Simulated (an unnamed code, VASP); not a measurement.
**Cross-check of SbBr (honeycomb Sb sheet capped with Br on both sides) between VASP and the unnamed code**

One calculation is typed for both programs; each brings its own data sets. How far apart do they land? Of the first pair: The structure shown is the end of the unnamed-code relaxation below.

Program: the unnamed code. Level of theory: plane waves, with VASP 6.6.1 beside it; PBE. Results are calculated unless marked as measured.

## (1) The structure

The cell holds 4 atoms: 2 Sb and 2 Br. Cell: a = 5.246 Å, b = 5.246 Å, c = 18.330 Å, α = 90.0°, β = 90.0°, γ = 120.0°. As first built, before any earlier steps moved the atoms or strained the cell (in the runner's words): own sheet built from covalent radii; start for a relaxation. Vacuum lies along c.

## (2) the unnamed code: relaxation, PBE

The unnamed code runs on its PAW soft_1 files.

This run makes the geometry at which the two programs are then compared.

Contents of input.yaml:

```yaml
crystal:
  lattice:
    - [5.2513609491, 0.0, 0.0]
    - [-2.6256804745, 4.5478119863, 0.0]
    - [0.0, 0.0, 18.33]
  atoms:
    - { symbol: Sb, position: [0.3333333333, 0.6666666667, 0.4973565303] }
    - { symbol: Sb, position: [0.6666666667, 0.3333333333, 0.5026434697] }
    - { symbol: Br, position: [0.3333333333, 0.6666666667, 0.6376732184] }
    - { symbol: Br, position: [0.6666666667, 0.3333333333, 0.3623267816] }
kpoints:
  mp_grid: { grid: [5, 5, 1] }
scf:
  occupations: { method: fermi_dirac, width: 0.05 }
  max_iter: 100
  lower_state_search: "off"
hamiltonian:
  xc: pbe
  pseudopotentials: { kind: paw, paw: { folder: soft_1 } }
relax:
  adjacent_minimum: "off"
  f_tol: 0.01
  max_steps: 60
  cell: { fix: [c, alpha, beta] }
```

The run is started by

```
dft run input.yaml --threads 4 --pin off --max-ram 10240MiB --backend cpu --events-out ev --progress --plain --runs-dir out
```

Numbers of over 12 decimals in the logs are rounded to 6 here.

What it wrote:

```text
Engine: dft, x86_64-unknown-linux-gnu
Pseudopotentials: kind: paw
Pseudopotential: Sb, paw, valence charge 15, recommended cutoff 420 eV (normal), soft_1/Sb.paw
Pseudopotential: Br, paw, valence charge 7, recommended cutoff 420 eV (normal), soft_1/Br.paw
Functional definition: PBE
  parameter kappa = 0.804
  parameter beta = 0.066725
  exchange = pbe_x(kappa = kappa, mu = beta*pi^2/3)
  correlation = pbe_c(beta = beta)
Crystal: 4 atoms, lattice volume = 437.761 Å³
Basis set: ecut = 420 eV, 8539 PW (Γ), exchange–correlation on 72×72×250 points (8 copies of the dense FFT grid, shifted against one another)
Bands: 27, of which v1, the nominal top of the filled ones, is band 22 counted from 1 (21 counted from 0)
Symmetry: 12 space group operations
Space group: P-3m1 (ITA 164), of the structure as read, at distance tolerance 7.6e-5 Å
k-points: 5 of 25
Non-local potential: Sb, projectors of the file, l = 0: 2, l = 1: 2, l = 2: 2, l = 3: 1
Non-local potential: Br, projectors of the file, l = 0: 2, l = 1: 2, l = 2: 2
PAW form: soft (Blöchl's): semilocal exchange-correlation on the pseudo side does not see the compensation charge
PAW one-centre angular grid: Sb, 590 points (default); XC on 64 Gauss nodes
PAW one-centre angular grid: Br, 110 points (default); XC on 64 Gauss nodes
Initial density: superposition of atomic densities (neutral atoms: chi_scale 0, normalization atom)
Initial wavefunctions: pseudopotential atomic-orbital guess
Functional: x = pbe(κ = 0.804, μ = 0.219515), c = pbe(β = 0.066725)
SCF iter   1: F=—  HF=-18537.123375 eV  |F-HF|=—  |Δ(HF+E_count)|=         —  Δρ=1.29e-2  dr2=1.47e0  ethr=3.10e-3  ⟨swp⟩=7.8  Hψ=704  notcnv=0
preconditioner: auto → Resta (q_TF=auto, 1.860 Å⁻¹)  ε∞=2.3  [insulator: Δε(μ)=1.314 eV  Ē_g=7.082 eV  σ=0.050 eV  W_gap=1.00  n_scr=52 (ndim 8)  ℏωp=7.9 eV  f_vac=0.609  D(μ)=0.00/eV (n_scr^D=0)  ε∞_Penn≈2.3  vacuum switching on, ρ_ref=3.6e-3 e/Å³]
SCF iter   2: F=—  HF=-18536.747021 eV  |F-HF|=—  |Δ(HF+E_count)|=   3.76e-1  Δρ=6.23e-3  dr2=1.61e-1  ethr=3.10e-3  ⟨swp⟩=3.0  Hψ=247  notcnv=0
SCF iter   3: F=—  HF=-18536.728065 eV  |F-HF|=—  |Δ(HF+E_count)|=   1.90e-2  Δρ=2.58e-3  dr2=2.98e-2  ethr=3.65e-4  ⟨swp⟩=2.2  Hψ=226  notcnv=0
SCF iter   4: F=—  HF=-18536.728572 eV  |F-HF|=—  |Δ(HF+E_count)|=   5.07e-4  Δρ=3.48e-4  dr2=6.14e-4  ethr=6.77e-5  ⟨swp⟩=2.6  Hψ=209  notcnv=0
SCF iter   5: F=—  HF=-18536.729051 eV  |F-HF|=—  |Δ(HF+E_count)|=   4.79e-4  Δρ=9.65e-5  dr2=4.35e-5  ethr=1.39e-6  ⟨swp⟩=2.0  Hψ=191  notcnv=0
SCF iter   6: F=—  HF=-18536.729123 eV  |F-HF|=—  |Δ(HF+E_count)|=   7.23e-5  Δρ=1.26e-5  dr2=1.27e-6  ethr=9.89e-8  ⟨swp⟩=2.0  Hψ=189  notcnv=0
SCF iter   7: F=—  HF=-18536.729125 eV  |F-HF|=—  |Δ(HF+E_count)|=   1.82e-6  Δρ=5.05e-6  dr2=1.54e-7  ethr=2.27e-10  ⟨swp⟩=6.0  Hψ=574  notcnv=0
SCF iter   8: F=-18536.729125 eV  HF=-18536.729125 eV  |F-HF|=1.16e-8  |Δ(HF+E_count)|=   6.06e-8  Δρ=9.29e-7  dr2=5.27e-9  ethr=2.27e-10  ⟨swp⟩=5.0  Hψ=526  notcnv=0
SCF 1 converged in 8 iterations: F = -18536.729125 eV  dr2 = 5.27e-9
  greatest PAW one-centre occupation: 0.996 electrons in one spin orbital (limit 2), on the Sb atom at site 1 (counted from 0), in its partial waves of l = 2
relax step   1: F+E_penalty+E_count = -18536.72912466 eV  Δ(F+E_penalty+E_count) = +0.000e0 eV  max|allowed force component| = 6.272e-2 eV/Å  Δτ_max = 0.0000 Å  P = -0.056 GPa  Ω = 437.761 Å³  fix = [c, alpha, beta]  reactions: c -0.069 GPa  (8 SCF iters, dr2 threshold 1.00e-7 eV, accepted)
[...]
relax step   2: F+E_penalty+E_count = -18536.72280805 eV  Δ(F+E_penalty+E_count) = +6.317e-3 eV  max|allowed force component| = 9.381e-2 eV/Å  Δτ_max = 0.0438 Å  P = -0.009 GPa  Ω = 436.117 Å³  energy of the carried Pulay correction = +3.654e-5 eV  fix = [c, alpha, beta]  (6 SCF iters, dr2 threshold 2.46e-7 eV, rejected (line search))
[...]
relax step   3: F+E_penalty+E_count = -18536.72093914 eV  Δ(F+E_penalty+E_count) = +8.186e-3 eV  max|allowed force component| = 3.016e-1 eV/Å  Δτ_max = 0.0213 Å  P = +0.196 GPa  Ω = 436.657 Å³  energy of the carried Pulay correction = +2.451e-5 eV  fix = [c, alpha, beta]  (9 SCF iters, rejected (line search))
[...]
relax step   4: F+E_penalty+E_count = -18536.72970791 eV  Δ(F+E_penalty+E_count) = -5.833e-4 eV  max|allowed force component| = 2.836e-3 eV/Å  Δτ_max = 0.0075 Å  P = -0.011 GPa  Ω = 436.877 Å³  energy of the carried Pulay correction = +1.962e-5 eV  fix = [c, alpha, beta]  reactions: c -0.006 GPa  (8 SCF iters, accepted)
[...]
relax step   5: F+E_penalty+E_count = -18536.72968936 eV  Δ(F+E_penalty+E_count) = +1.855e-5 eV  max|allowed force component| = 2.829e-3 eV/Å  Δτ_max = 0.0000 Å  P = -0.011 GPa  Ω = 436.877 Å³  fix = [c, alpha, beta]  reactions: c -0.005 GPa  stress off target by 1.37e-2 GPa on what of the cell is left free  SCF on the basis re-selected at this cell (its energy is not comparable with the rows above)  (4 SCF iters)
basis re-selected at this cell: Δ(F+E_penalty+E_count) = +1.855e-5 eV, ΔP = +0.000 GPa vs the last step (what re-selecting the basis moved, of the pressure what is left beyond the Pulay correction that the steps carried, after the strain that the cell walked since its last selection, with what the two solves' SCF thresholds leave and, on support functions, any second-order correction that the steps lacked; it is no m [...]
SCF converged after 4 iterations
Free energy (F): -18536.729689 eV
Harris-Foulkes:  -18536.729689 eV  (|F-HF|=2.91e-11)
Internal energy: -18536.729689 eV  (E = F + TS)
E sigma→0 (E₀):  -18536.729689 eV
Entropy (-TS):   -0.000000 eV (-0.000 meV/atom)
Fermi energy:    -1.525550 eV
--- Per-component energies (eV) ---
  E_band       = -810.227385
  E_kinetic    = 584.076328
  E_local      = -16249.954278  (includes V_loc(G=0)·N_el)
  E_nonlocal   = 881.090808
  E_hartree    = 7545.254737
  E_xc         = -589.038571
  E_vxc        = -395.621304  (∫ρ·V_xc dr)
  E_paw        = -13712.280254  (= ΣΔE_a)
  E_vpaw       = -720.329178  (= ΣTr[D̂ρ^β])
  E_aug_tail   = 0.000268  (compensation charges beyond the density's cutoff)
  E_ewald      = 3004.121273
  E_smearing   = -0.000000  (= −TS)
  E_closure    = -0.000000  (closes the sum)
  Σ components = -18536.729689   (vs F -18536.729689, Δ=0.00e0)
--- Forces (eV/Å), atoms counted from 1 ---
  atom   1  Sb    -0.00000000    -0.00000000     0.00016919
  atom   2  Sb     0.00000000     0.00000000    -0.00016919
  atom   3  Br     0.00000000     0.00000000    -0.00282937
  atom   4  Br    -0.00000000    -0.00000000     0.00282937
  max |Σ_I F_I| component: 6.94e-17 eV/Å
--- Stress (GPa, compression-positive) ---
       -0.013683      -0.000000       0.000000
       -0.000000      -0.013683      -0.000000
        0.000000      -0.000000      -0.005271
  P = ⅓ Tr σ = -0.0109 GPa (-0.109 kbar)
--- Relaxed structure (4 steps of the walk, 2 accepted, 1 SCFs on fresh bases) ---
  F+E_penalty+E_count = -18536.72968936 eV   max|allowed force component| = 2.829e-3 eV/Å   (the final SCF, on the basis selected at the relaxed cell)
  cell:  # Å, volume = 436.8771 Å³
    - [5.246058, -2.8838232197940024e-11, 0]
    - [-2.623029, 4.543220, 0]
    - [0, 0, 18.33]
  atoms:
    - { symbol: Sb, position: [0.333333, 0.666667, 0.497768] }
    - { symbol: Sb, position: [0.666667, 0.333333, 0.502232] }
    - { symbol: Br, position: [0.333333, 0.666667, 0.637792] }
    - { symbol: Br, position: [0.666667, 0.333333, 0.362208] }
```

It took 3.2 s on 4 threads of Intel Xeon 6975P-C (Granite Rapids), shared host; peak memory 0.74 GiB.

## (3) VASP: single point, PBE, cell relaxed in part, pair 1

The same cell, functional, mesh and smearing now go to VASP, with its own data sets.

Lines of VASP's logs that name or quote its potential files are left out.

Contents of INCAR:

```
SYSTEM = SbBr
ALGO = Normal
EDIFF = 1E-6
ENCUT = 520
GGA = PE
ISIF = 2
ISMEAR = -1
LASPH = .True.
LCHARG = .False.
LREAL = .False.
LWAVE = .False.
NBANDS = 20
NELM = 80
PREC = Accurate
SIGMA = 0.05
```

Contents of POSCAR:

```
SbBr
1.0
    5.2460581362      0.0000000000      0.0000000000
   -2.6230290681      4.5432196157      0.0000000000
    0.0000000000      0.0000000000     18.3300000000
Sb Br
2 2
Direct
    0.3333333333      0.6666666667      0.4977680333
    0.6666666667      0.3333333333      0.5022319667
    0.3333333333      0.6666666667      0.6377916941
    0.6666666667      0.3333333333      0.3622083059
```

Contents of KPOINTS:

```
k-points
0
Gamma
  5 5 1
  0 0 0
```

Potentials, in the order of the species: Sb and Br (PBE family, release 64).

The run is started by

```
mpirun -np 1 vasp_std > vasp.out
```

What it wrote:

```text
[banner, memory and clock lines left out]
POSCAR found type information on POSCAR SbBr
 POSCAR found :  2 types and       4 ions
 LDA part: xc-table for (Slater+PW92), standard interpolation
 POSCAR, INCAR and KPOINTS ok, starting setup
 FFT: planning ... GRIDC
 FFT: planning ... GRID_SOFT
 FFT: planning ... GRID
 WAVECAR not read
 entering main loop
N       E                     dE             d eps       ncg     rms          rms(c)
DAV:   1     0.180014731838E+03    0.18001E+03   -0.71781E+03   200   0.827E+02
DAV:   2     0.193293477532E+02   -0.16069E+03   -0.15428E+03   272   0.152E+02
DAV:   3    -0.121460827366E+02   -0.31475E+02   -0.31187E+02   240   0.715E+01
DAV:   4    -0.131353155256E+02   -0.98923E+00   -0.98765E+00   236   0.162E+01
DAV:   5    -0.131480797408E+02   -0.12764E-01   -0.12764E-01   280   0.197E+00    0.545E+00
DAV:   6    -0.127976032207E+02    0.35048E+00   -0.39598E-01   232   0.366E+00    0.351E+00
DAV:   7    -0.127576911469E+02    0.39912E-01   -0.43483E-01   232   0.317E+00    0.105E+00
DAV:   8    -0.127531136763E+02    0.45775E-02   -0.63341E-02   216   0.142E+00    0.512E-01
DAV:   9    -0.127536960206E+02   -0.58234E-03   -0.85190E-03   232   0.431E-01    0.269E-01
DAV:  10    -0.127543770667E+02   -0.68105E-03   -0.21058E-03   244   0.274E-01    0.105E-01
DAV:  11    -0.127547404990E+02   -0.36343E-03   -0.46781E-04   224   0.135E-01    0.472E-02
DAV:  12    -0.127553091547E+02   -0.56866E-03   -0.32484E-04   228   0.926E-02    0.280E-02
DAV:  13    -0.127554058143E+02   -0.96660E-04   -0.31927E-05   280   0.261E-02    0.151E-02
DAV:  14    -0.127554707296E+02   -0.64915E-04   -0.44578E-06   224   0.114E-02    0.451E-03
DAV:  15    -0.127556285334E+02   -0.15780E-03   -0.13827E-05   228   0.144E-02    0.269E-03
DAV:  16    -0.127556758602E+02   -0.47327E-04   -0.23762E-06   272   0.571E-03    0.253E-03
DAV:  17    -0.127557107429E+02   -0.34883E-04   -0.19165E-06   228   0.423E-03    0.973E-04
DAV:  18    -0.127557150956E+02   -0.43528E-05   -0.98626E-08   228   0.135E-03    0.212E-04
DAV:  19    -0.127557176210E+02   -0.25254E-05   -0.66472E-08   180   0.927E-04    0.514E-04
DAV:  20    -0.127557178018E+02   -0.18076E-06   -0.41046E-09   152   0.366E-04
   1 F= -.12755718E+02 E0= -.12755718E+02  d E =-.236901E-06
```

Hardware: 1 MPI rank of an x86-64 processor (model not recorded), shared host.

[end of part 1 of 2]

[Lines on the potential files, build, host, timing and source positions are cut from VASP's logs without a mark.]

[Logs are printed without paths, hosts, clocks, repeated set-up lines and the standing remarks that a program may print on its own settings, such as how far it seeks lower states.]

[Hosts, paths, dates, database ids (printed as entryN), source tags and the programs' standing remarks are cut or masked in the printed files.]

[VASP runs that did not converge can be left out without a line of their own.]
